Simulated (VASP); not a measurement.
The cell holds one CdO (rock salt) (100) slab, with vacuum along c, ions free to move until forces fall under 0.03 eV/Å, no reconstruction beyond this cell, dipole correction on.

Here is the system:

```
CELL_PARAMETERS angstrom
      3.38181     0.00000     0.00000
      0.00000     3.38181     0.00000
      0.00000     0.00000    29.61146
ATOMIC_POSITIONS crystal
  Cd 0.00000 0.50000 0.29844
  Cd 0.50000 0.00000 0.37857
  Cd 0.00000 0.50000 0.45959
  Cd 0.50000 0.00000 0.54041
  Cd 0.00000 0.50000 0.62143
  Cd 0.50000 0.00000 0.70156
  O  0.00000 0.50000 0.37886
  O  0.50000 0.00000 0.29802
  O  0.00000 0.50000 0.54035
  O  0.50000 0.00000 0.45965
  O  0.00000 0.50000 0.70198
  O  0.50000 0.00000 0.62114
```

Calculation: PBE GGA, VASP's PBE PAW potentials (set 64) (plane waves; VASP). Run with 450 eV cut-off, 6×6×1 Γ-centred mesh, Gaussian smearing of 0.050 eV, potentials Cd O.

Slab and bulk use different k-meshes, so the surface energy is good to a few per cent at best.

Q: Predict its surface energy, work function, band gap (on the k-mesh).

A: 
```yaml
surface_energy: 0.55 J/m²
work_function: 4.94 eV
band gap (on the k-mesh): none (metal, semimetal or under 0.01 eV)
```

The cell is a thin slab with vacuum, built from CdO (rock salt): (100) face.
